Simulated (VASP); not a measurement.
# FePb with LDA: from relaxation to properties, part 2 of 5

Aim: relax FePb, then compute properties on the relaxed cell. The cell is invented: it takes the structure of a Materials Project entry for MgZr (space group 221 there), with all of its atoms replaced by other elements, volume scaled by an estimate. It may not be a known or stable phase.

VASP 6.6.1, plane waves and PAW; the level of theory is named at each step.

Still holding for the runs below: The cell holds one magnetic atom, so no antiferromagnetic order fits into it. The k-mesh is coarse for a metal.

So far, moment of the cell, from the last line of the log (μB): step 2 (rough relaxation of the start cell) 2.24.

**3. Relaxing cell and atoms (LDA)**

Level of this step: LDA, spin-polarised from a ferromagnetic start (one magnetic atom a cell); plane waves and PAW (Pb_d, Fe); invented cell (VASP).

Properties are meant for the cell that this level of theory prefers, so cell and atoms are relaxed first (ISIF = 3) until forces and stress are small; EDIFFG sets the threshold.

INCAR

```
SYSTEM = FePb
PREC = Accurate
ENCUT = 400
EDIFF = 1E-06
NELM = 100
ISMEAR = 1
SIGMA = 0.2
LREAL = .FALSE.
ALGO = Normal
GGA = CA
NBANDS = 18
ISPIN = 2
MAGMOM = 0 3
LMAXMIX = 4
LORBIT = 11
LWAVE = .FALSE.
LCHARG = .FALSE.
IBRION = 2
NSW = 60
ISIF = 3
EDIFFG = -0.01
```

POSCAR

```
FePb
1.0
    3.2567115031      0.0000000000      0.0000000000
    0.0000000000      3.2567115031      0.0000000000
    0.0000000000      0.0000000000      3.2567115031
Pb Fe
1 1
Direct
    0.5000000000      0.5000000000      0.5000000000
    0.0000000000      0.0000000000      0.0000000000
```

KPOINTS

```
Automatic mesh
0
Gamma
7 7 7
0 0 0
```

PAW data sets: Pb_d and Fe (LDA family, release 64).

The run is started by

```bash
> mpirun -np 1 vasp_std
```

Output:

```text
[... set-up lines as in an earlier step ...]
 entering main loop
       N       E                     dE             d eps       ncg     rms          rms(c)
DAV:   1     0.167753983963E+03    0.16775E+03   -0.91631E+03  1496   0.132E+03
DAV:   2    -0.413287544095E+01   -0.17189E+03   -0.16657E+03  1442   0.318E+02
DAV:   3    -0.127372092822E+02   -0.86043E+01   -0.85224E+01  1672   0.923E+01
DAV:   4    -0.129269880535E+02   -0.18978E+00   -0.18970E+00  1750   0.142E+01
DAV:   5    -0.129336741575E+02   -0.66861E-02   -0.66858E-02  1754   0.238E+00    0.894E+00
DAV:   6    -0.145348594232E+02   -0.16012E+01   -0.24720E+01  1618   0.533E+01    0.172E+01
DAV:   7    -0.121197244354E+02    0.24151E+01   -0.96542E+00  1566   0.393E+01    0.177E+00
DAV:   8    -0.121176812263E+02    0.20432E-02   -0.21882E-01  1680   0.369E+00    0.111E+00
DAV:   9    -0.121103948748E+02    0.72864E-02   -0.13350E-02  2178   0.128E+00    0.356E-01
DAV:  10    -0.121089733993E+02    0.14215E-02   -0.14538E-03  2184   0.435E-01    0.802E-02
DAV:  11    -0.121087595853E+02    0.21381E-03   -0.21924E-04  1934   0.208E-01    0.436E-02
DAV:  12    -0.121087340700E+02    0.25515E-04   -0.11096E-05  2026   0.379E-02    0.912E-03
DAV:  13    -0.121087327031E+02    0.13669E-05   -0.30643E-06   956   0.159E-02    0.772E-03
DAV:  14    -0.121087323242E+02    0.37889E-06   -0.96118E-07   934   0.132E-02
   1 F= -.12108732E+02 E0= -.12107806E+02  d E =-.121087E+02  mag=     1.8384
 curvature:   0.00 expect dE= 0.000E+00 dE for cont linesearch  0.000E+00
 trial: gam= 0.00000 g(F)=  0.000E+00 g(S)=  0.181E-01 ort = 0.000E+00 (trialstep = 0.100E+01)
 search vector abs. value=  0.181E-01
 bond charge predicted
       N       E                     dE             d eps       ncg     rms          rms(c)
DAV:   1    -0.124706728927E+02   -0.36194E+00   -0.84629E+00  1544   0.515E+01    0.433E+00
DAV:   2    -0.124319162200E+02    0.38757E-01   -0.37939E+00  1584   0.259E+01    0.532E+00
DAV:   3    -0.121376509507E+02    0.29427E+00   -0.18195E+00  1580   0.161E+01    0.136E+00
DAV:   4    -0.121141380631E+02    0.23513E-01   -0.10808E-01  1916   0.504E+00    0.324E-01
DAV:   5    -0.121136941146E+02    0.44395E-03   -0.32293E-03  2072   0.609E-01    0.188E-01
DAV:   6    -0.121135135800E+02    0.18053E-03   -0.81917E-04  1874   0.242E-01    0.385E-02
DAV:   7    -0.121135100242E+02    0.35557E-05   -0.84189E-05  1994   0.126E-01    0.187E-02
DAV:   8    -0.121135128564E+02   -0.28322E-05   -0.11809E-05  2054   0.432E-02    0.137E-02
DAV:   9    -0.121135108641E+02    0.19923E-05   -0.30364E-06  1338   0.147E-02    0.906E-03
DAV:  10    -0.121135107838E+02    0.80271E-07   -0.10965E-06   804   0.177E-02
   2 F= -.12113511E+02 E0= -.12111598E+02  d E =-.477846E-02  mag=     1.7262
 trial-energy change:   -0.004778  1 .order   -0.005085   -0.018071    0.007900
 step:   0.6804(harm=  0.6958)  dis= 0.00000  next Energy=   -12.114783 (dE=-0.605E-02)
 bond charge predicted
       N       E                     dE             d eps       ncg     rms          rms(c)
DAV:   1    -0.121507351542E+02   -0.37224E-01   -0.89143E-01  1540   0.175E+01    0.138E+00
DAV:   2    -0.121485619278E+02    0.21732E-02   -0.41276E-01  1596   0.831E+00    0.164E+00
DAV:   3    -0.121172813118E+02    0.31281E-01   -0.19603E-01  1622   0.503E+00    0.411E-01
DAV:   4    -0.121148662268E+02    0.24151E-02   -0.10665E-02  1874   0.163E+00    0.105E-01
DAV:   5    -0.121148276295E+02    0.38597E-04   -0.31301E-04  2032   0.196E-01    0.399E-02
DAV:   6    -0.121147998184E+02    0.27811E-04   -0.79451E-05  1862   0.795E-02    0.119E-02
DAV:   7    -0.121147998785E+02   -0.60102E-07   -0.10777E-05  2146   0.521E-02    0.551E-03
DAV:   8    -0.121147991721E+02    0.70648E-06   -0.93129E-07   840   0.936E-03
   3 F= -.12114799E+02 E0= -.12113403E+02  d E =-.606685E-02  mag=     1.7723
 curvature:  -0.35 expect dE=-0.419E-06 dE for cont linesearch -0.419E-06
 trial: gam= 0.00000 g(F)=  0.455E-66 g(S)=  0.121E-05 ort =-0.148E-03 (trialstep = 0.936E+00)
 search vector abs. value=  0.121E-05
 reached required accuracy - stopping structural energy minimisation
```

Elapsed: 58 s, on 1 MPI rank of AMD EPYC 7R43, shared host; peak memory 0.11 GiB.

OUTCAR, selected parts (step 3):

```text
  LATTYP: Found a simple cubic cell.
 ALAT       =     3.2567115031

The static configuration has the point symmetry O_h .

 Found     20 irreducible k-points:

   k-points           NKPTS =     20   k-points in BZ     NKDIM =     20   number of bands    NBANDS=     18

   dimension x,y,z NGX =    24 NGY =   24 NGZ =   24
   dimension x,y,z NGXF=    48 NGYF=   48 NGZF=   48

   ENCUT  =  400.0 eV  29.40 Ry    5.42 a.u.   5.31  5.31  5.31*2*pi/ulx,y,z

   NELECT =      22.0000    total number of electrons

 E-fermi :   9.1401

 spin component 1
 k-point     1 :       0.0000    0.0000    0.0000
  band No.  band energies     occupation
    ...
      7       6.7229      1.00000
      8       6.7229      1.00000
      9       7.8838      1.00000
     10       7.8838      1.00000
     11       7.8838      1.00000
     12      11.9069     -0.00000
     13      11.9069     -0.00000
     14      11.9069     -0.00000
     15      15.4381      0.00000
     16      18.6319      0.00000
    ...

 k-point     2 :       0.1429    0.0000    0.0000
  band No.  band energies     occupation
    ...
      7       6.5682      1.00000
      8       6.7147      1.00000
      9       7.6609      1.00000
     10       7.6609      1.00000
     11       7.8673      1.00000
     12       9.9057     -0.00000
     13      12.5358     -0.00000
     14      12.5358     -0.00000
     15      16.4562      0.00000
     16      18.7224      0.00000
    ...

 k-point     3 :       0.2857    0.0000    0.0000
  band No.  band energies     occupation
    ...
      8       6.6958      1.00000
      9       7.2747      1.00000
     10       7.2747      1.00000
     11       7.8302      1.00000
     12       8.4222      1.00000
     13      14.1048      0.00000
     14      14.1048      0.00000
     15      17.0091      0.00000
     16      19.0180      0.00000
     17      21.9236      0.00000
    ...

 k-point     4 :       0.4286    0.0000    0.0000
  band No.  band energies     occupation
    ...
      8       6.6803      1.00000
      9       7.0300      1.00000
     10       7.0300      1.00000
     11       7.8005      1.00000
     12       8.3649      1.00000
     13      16.0695      0.00000
     14      16.0695      0.00000
     15      17.6851      0.00000
     16      19.5807      0.00000
     17      19.6860      0.00000
    ...

  Total        0.0040830      0.0040830      0.0040830     -0.0000000     -0.0000000      0.0000000
  in kB        0.1941228      0.1941228      0.1941228     -0.0000000     -0.0000000      0.0000000
  external PRESSURE =       0.1941228 kB  Pullay stress =       0.0000000 kB

  energy-cutoff  :      400.00
  volume of cell :       33.70
      direct lattice vectors                 reciprocal lattice vectors
     3.230001863 -0.000000000 -0.000000000     0.309597345  0.000000000  0.000000000
    -0.000000000  3.230001863  0.000000000     0.000000000  0.309597345  0.000000000
    -0.000000000 -0.000000000  3.230001863     0.000000000 -0.000000000  0.309597345

 POSITION                                       TOTAL-FORCE (eV/Angst)
 -----------------------------------------------------------------------------------
      1.61500      1.61500      1.61500        -0.000000     -0.000000      0.000000
      0.00000      0.00000      0.00000         0.000000      0.000000      0.000000
 -----------------------------------------------------------------------------------
    total drift:                                0.000000      0.000000     -0.000000

  FREE ENERGIE OF THE ION-ELECTRON SYSTEM (eV)
  ---------------------------------------------------
  free  energy   TOTEN  =       -12.1147991721 eV

  energy  without entropy=      -12.1106113563  energy(sigma->0) =      -12.11340323

 total charge
# of ion       s       p       d       tot
------------------------------------------
    1        1.277   1.066   9.855  12.198
    2        0.343   0.313   6.441   7.096
--------------------------------------------------
tot          1.620   1.378  16.296  19.295

 magnetization (x)
# of ion       s       p       d       tot
------------------------------------------
    1        0.005  -0.070  -0.001  -0.067
    2        0.010  -0.002   1.860   1.868
--------------------------------------------------
tot          0.015  -0.073   1.859   1.801

[... 2 parts as in an earlier step ...]

[... 11 further parts left out ...]
```

Relaxation path:

```csv
step,energy less that of the first step (eV),largest force (eV/Å),pressure (GPa),volume (Å³)
1,0.0000,0.0000,-2.32,34.54
2,-0.0048,0.0000,1.05,33.31
3,-0.0061,0.0000,0.02,33.70
```

```csv
"conventional cell, symmetrised",before,after,change
a (Å),3.257,3.230,-0.8 %
b (Å),3.257,3.230,-0.8 %
c (Å),3.257,3.230,-0.8 %
volume (Å³/atom),17.27,16.85,-2.4 %
```

Final coordinates:

```xyz
2
Lattice="3.2300 0.0000 0.0000 0.0000 3.2300 0.0000 0.0000 0.0000 3.2300" Properties=species:S:1:pos:R:3 pbc="T T T"
Pb    1.6150    1.6150    1.6150
Fe    0.0000    0.0000    0.0000
```

This step gave:

| Quantity | Value |
| --- | --- |
| irreducible k-points | 20 |
| free energy (TOTEN) | -12.11 eV |
| energy at zero smearing | -12.11 eV |
| Fermi energy | 9.140 eV |
| pressure | 0.01941 GPa |
| moment of the cell, from the last line of the log | 1.772 μB |
| SCF cycles over all ionic steps | 32 |

Spin moment in the PAW sphere by atom:

```csv
atom,spin moment in the PAW sphere (μB)
Pb1,-0.07
Fe2,1.87
```

It ends with forces that vanish by symmetry and a pressure of 0.02 GPa.

**4. Second relaxation**

The basis stayed that of the start cell while the cell moved. A rerun from the cell reached resets it; the error of the finite cutoff stays.

INCAR is that of step 3.

POSCAR

```
FePb
1.0
    3.2300018626      0.0000000000      0.0000000000
    0.0000000000      3.2300018626      0.0000000000
    0.0000000000      0.0000000000      3.2300018626
Pb Fe
1 1
Direct
    0.5000000000      0.5000000000      0.5000000000
    0.0000000000      0.0000000000      0.0000000000
```

KPOINTS is that of step 3.

The run is started by

```bash
> mpirun -np 1 vasp_std
```

Output:

```text
[... set-up lines as in an earlier step ...]
 entering main loop
       N       E                     dE             d eps       ncg     rms          rms(c)
DAV:   1     0.170978031634E+03    0.17098E+03   -0.92689E+03  1472   0.134E+03
DAV:   2    -0.406332620906E+01   -0.17504E+03   -0.16969E+03  1442   0.323E+02
DAV:   3    -0.127048317375E+02   -0.86415E+01   -0.85629E+01  1634   0.938E+01
DAV:   4    -0.128908555625E+02   -0.18602E+00   -0.18594E+00  1708   0.141E+01
DAV:   5    -0.128976654537E+02   -0.68099E-02   -0.68095E-02  1802   0.248E+00    0.894E+00
DAV:   6    -0.144022536619E+02   -0.15046E+01   -0.23483E+01  1630   0.523E+01    0.164E+01
DAV:   7    -0.121277003620E+02    0.22746E+01   -0.90279E+00  1566   0.386E+01    0.177E+00
DAV:   8    -0.121224114668E+02    0.52889E-02   -0.20996E-01  1674   0.371E+00    0.114E+00
DAV:   9    -0.121149356746E+02    0.74758E-02   -0.13424E-02  2152   0.130E+00    0.368E-01
DAV:  10    -0.121134957995E+02    0.14399E-02   -0.14279E-03  2158   0.448E-01    0.882E-02
DAV:  11    -0.121132994142E+02    0.19639E-03   -0.28283E-04  2000   0.230E-01    0.553E-02
DAV:  12    -0.121132738798E+02    0.25534E-04   -0.80678E-06  2008   0.333E-02    0.172E-02
DAV:  13    -0.121132694577E+02    0.44221E-05   -0.54290E-06  1238   0.210E-02    0.482E-03
DAV:  14    -0.121132692592E+02    0.19848E-06   -0.16743E-06  1210   0.133E-02
   1 F= -.12113269E+02 E0= -.12111870E+02  d E =-.121133E+02  mag=     1.7723
 curvature:   0.00 expect dE= 0.000E+00 dE for cont linesearch  0.000E+00
 trial: gam= 0.00000 g(F)=  0.000E+00 g(S)=  0.146E-04 ort = 0.000E+00 (trialstep = 0.100E+01)
 search vector abs. value=  0.146E-04
 reached required accuracy - stopping structural energy minimisation
```

The job ended after 23 s (1 MPI rank; peak memory 0.1 GiB).

OUTCAR, selected parts (step 4):

```text
  LATTYP: Found a simple cubic cell.
 ALAT       =     3.2300018626

The static configuration has the point symmetry O_h .

 Found     20 irreducible k-points:

   ENCUT  =  400.0 eV  29.40 Ry    5.42 a.u.   5.27  5.27  5.27*2*pi/ulx,y,z

   NELECT =      22.0000    total number of electrons

 E-fermi :   9.1401

 spin component 1
 k-point     1 :       0.0000    0.0000    0.0000
  band No.  band energies     occupation
    ...
      7       6.7227      1.00000
      8       6.7227      1.00000
      9       7.8838      1.00000
     10       7.8838      1.00000
     11       7.8838      1.00000
     12      11.9071     -0.00000
     13      11.9071     -0.00000
     14      11.9071     -0.00000
     15      15.4381      0.00000
     16      18.6321      0.00000
    ...

 k-point     2 :       0.1429    0.0000    0.0000
  band No.  band energies     occupation
    ...
      7       6.5681      1.00000
      8       6.7146      1.00000
      9       7.6612      1.00000
     10       7.6612      1.00000
     11       7.8674      1.00000
     12       9.9058     -0.00000
     13      12.5360     -0.00000
     14      12.5360     -0.00000
     15      16.4563      0.00000
     16      18.7226      0.00000
    ...

 k-point     3 :       0.2857    0.0000    0.0000
  band No.  band energies     occupation
    ...
      8       6.6958      1.00000
      9       7.2748      1.00000
     10       7.2748      1.00000
     11       7.8304      1.00000
     12       8.4222      1.00000
     13      14.1051      0.00000
     14      14.1051      0.00000
     15      17.0092      0.00000
     16      19.0182      0.00000
     17      21.9238      0.00000
    ...

 k-point     4 :       0.4286    0.0000    0.0000
  band No.  band energies     occupation
    ...
      8       6.6804      1.00000
      9       7.0301      1.00000
     10       7.0301      1.00000
     11       7.8005      1.00000
     12       8.3648      1.00000
     13      16.0698      0.00000
     14      16.0698      0.00000
     15      17.6852      0.00000
     16      19.5810      0.00000
     17      19.7283      0.00000
    ...

  Total       -0.0142209     -0.0142209     -0.0142209     -0.0000000      0.0000000     -0.0000000
  in kB       -0.6761264     -0.6761264     -0.6761264     -0.0000000      0.0000000     -0.0000000
  external PRESSURE =      -0.6761264 kB  Pullay stress =       0.0000000 kB

  energy-cutoff  :      400.00
  volume of cell :       33.70
      direct lattice vectors                 reciprocal lattice vectors
     3.230001863  0.000000000  0.000000000     0.309597345  0.000000000  0.000000000
     0.000000000  3.230001863  0.000000000     0.000000000  0.309597345  0.000000000
     0.000000000  0.000000000  3.230001863     0.000000000  0.000000000  0.309597345

 POSITION                                       TOTAL-FORCE (eV/Angst)
 -----------------------------------------------------------------------------------
      1.61500      1.61500      1.61500         0.000000      0.000000      0.000000
      0.00000      0.00000      0.00000         0.000000      0.000000      0.000000
 -----------------------------------------------------------------------------------
    total drift:                                0.000000      0.000000     -0.000000

  FREE ENERGIE OF THE ION-ELECTRON SYSTEM (eV)
  ---------------------------------------------------
  free  energy   TOTEN  =       -12.1132692592 eV

  energy  without entropy=      -12.1090721577  energy(sigma->0) =      -12.11187023

 total charge
# of ion       s       p       d       tot
------------------------------------------
    1        1.277   1.066   9.855  12.198
    2        0.343   0.313   6.441   7.096
--------------------------------------------------
tot          1.620   1.378  16.296  19.294

[... 6 parts as in an earlier step ...]

[... 10 further parts left out ...]
```

Little changed from the start: no atom moved by 0.005 Å and no cell edge by 0.1 %.

This step gave:

| Item | Value |
| --- | --- |
| pressure | -0.06761 GPa |
| SCF cycles over all ionic steps | 14 |

It ends with forces that vanish by symmetry and a pressure of -0.07 GPa. The volume moved by under 0.01 %: the run met its threshold at the first step.

**5. Density, ELF and potential (LDA)**

The relaxed cell gets a fresh self-consistent run, on a basis set for its own volume, to fix the density and to check the remaining stress.

Changes to INCAR since step 4:

```diff
@@ -16,6 +16,5 @@
 LWAVE = .FALSE.
-LCHARG = .FALSE.
-IBRION = 2
-NSW = 60
-ISIF = 3
-EDIFFG = -0.01
+LCHARG = .TRUE.
+ISIF = 2
+LELF = .TRUE.
+LVHAR = .TRUE.
```

POSCAR is that of step 4.

KPOINTS is that of step 4.

The run is started by

```bash
> mpirun -np 1 vasp_std
```

Output:

```text
[... set-up lines as in an earlier step ...]
 entering main loop
       N       E                     dE             d eps       ncg     rms          rms(c)
[... 14 cycles as in an earlier step ...]
   1 F= -.12113269E+02 E0= -.12111870E+02  d E =-.419710E-02  mag=     1.7723
```

Run time: 23 s. Hardware: 1 MPI rank; peak memory 0.1 GiB.

Parts of OUTCAR (step 5):

```text
   NELECT =      22.0000    total number of electrons

 E-fermi :   9.1401

[... 27 parts as in an earlier step ...]

[... 2 further parts left out ...]
```

With spin, VASP writes an ELF for each channel.

Numbers from this step:

```yaml
scf_cycles: 14
```

Valence electrons inside each PAW sphere by angular momentum. Sphere charges, by row:

```csv
atom,s (e),p (e),d (e),tot (e)
Pb1,1.277,1.066,9.855,12.2
Fe2,0.343,0.313,6.441,7.096
```

Spin density in the ac plane at fractional y = 0.000, with atoms of Fe within 0.2 Å of it.

Ten even steps from '_' (0.0 e/Å³) to '@' (2.9 e/Å³):
```
%%##==::____________________::==##
++==--..____________________..--==
::::..________________________..::
__________________________________
__________________________________
__________________________________
__________________________________
__________________________________
__________________________________
__________________________________
__________________________________
__________________________________
__________________________________
::::..________________________..::
++==--..____________________..--==
%%##==::____________________::==##
@@%%++::____________________::++%%
```
Columns run along a (3.2 Å), rows up along c (3.2 Å). Atoms in or near the plane, at fractional coordinates: Fe at (0.00, 0.00).

ELF of up spins in the ac plane at fractional y = 0.000, with atoms of Fe within 0.2 Å of it. It is the smooth field of the valence electrons, not physical close to the nuclei.

Ten even steps from '_' (0.00) to '@' (0.22):
```
______--##@@%%%%@@@@%%%%@@##--____
____..==%%%%%%@@@@@@@@%%%%%%==..__
::--==##%%%%%%@@@@@@@@%%%%%%##==--
####%%%%%%%%@@@@@@@@@@@@%%%%%%%%##
@@@@%%%%%%@@@@@@@@@@@@@@@@%%%%%%@@
%%%%%%%%@@@@@@@@@@@@@@@@@@@@%%%%%%
%%%%@@@@@@@@@@%%%%%%%%@@@@@@@@@@%%
@@@@@@@@@@@@@@%%%%%%%%@@@@@@@@@@@@
@@@@@@@@@@@@@@%%%%%%%%@@@@@@@@@@@@
%%%%@@@@@@@@@@%%%%%%%%@@@@@@@@@@%%
%%%%%%%%@@@@@@@@@@@@@@@@@@@@%%%%%%
@@@@%%%%%%@@@@@@@@@@@@@@@@%%%%%%@@
####%%%%%%%%@@@@@@@@@@@@%%%%%%%%##
::--==##%%%%%%@@@@@@@@%%%%%%##==--
____..==%%%%%%@@@@@@@@%%%%%%==..__
______--##@@%%%%@@@@%%%%@@##--____
______::##@@%%%%@@@@%%%%@@##::____
```
Columns run along a (3.2 Å), rows up along c (3.2 Å). Atoms in or near the plane, at fractional coordinates: Fe at (0.00, 0.00).

Electrostatic potential energy in the ac plane at fractional y = 0.000, with atoms of Fe within 0.2 Å of it. With pseudopotentials it is smooth inside the atoms' cores, unlike the true potential.

Values in eV, 14 rows by 14 columns, each cell a mean:
```
-27 -26 -23 -16  -7  -1   1   2   1  -2  -8 -17 -23 -27
-25 -23 -19 -12  -4   0   1   2   1  -1  -6 -13 -19 -23
-18 -16 -12  -7  -2   0   1   2   1   0  -3  -8 -13 -17
 -9  -8  -5  -2   0   1   1   1   1   1  -1  -3  -6  -8
 -2  -1  -1   0   1   1   1   1   1   1   1   0  -1  -2
  1   1   1   1   1   1   0   0   0   1   1   1   1   1
  2   2   2   2   1   1   0   0   0   1   1   2   2   2
  1   1   1   1   1   1   0   0   0   1   1   1   1   1
 -1  -1   0   1   1   1   1   1   1   1   1   0   0  -1
 -8  -6  -4  -2   0   1   1   1   1   1   0  -2  -4  -7
-17 -15 -11  -6  -2   1   1   2   1   0  -2  -7 -12 -16
-24 -22 -18 -11  -4   0   1   2   1  -1  -5 -12 -19 -23
-27 -26 -22 -15  -6  -1   1   2   1  -1  -8 -16 -23 -26
-27 -27 -24 -17  -8  -1   1   2   1  -2  -9 -18 -25 -27
```
Columns run along a (3.2 Å; values clipped at the 3rd and 97th percentile), rows up along c (3.2 Å). Atoms in or near the plane, at fractional coordinates: Fe at (0.00, 0.00).

In this run the pressure is -0.07 GPa, small enough to go on.

(Part 2 of 5 ends here.)

[Lines on the potential files, build, host, timing and source positions are cut from VASP's logs without a mark.]

[Logs are printed without paths, hosts, clocks, repeated set-up lines and the standing remarks that a program may print on its own settings, such as how far it seeks lower states.]

[Hosts, paths, dates, database ids (printed as entryN), source tags and the programs' standing remarks are cut or masked in the printed files.]

[A measured line is paired with the nearest computed mode of its activity, which favours agreement.]

[In band tables of VASP the shares of atoms and orbitals are scaled to a sum of 1 inside the atoms' spheres.]
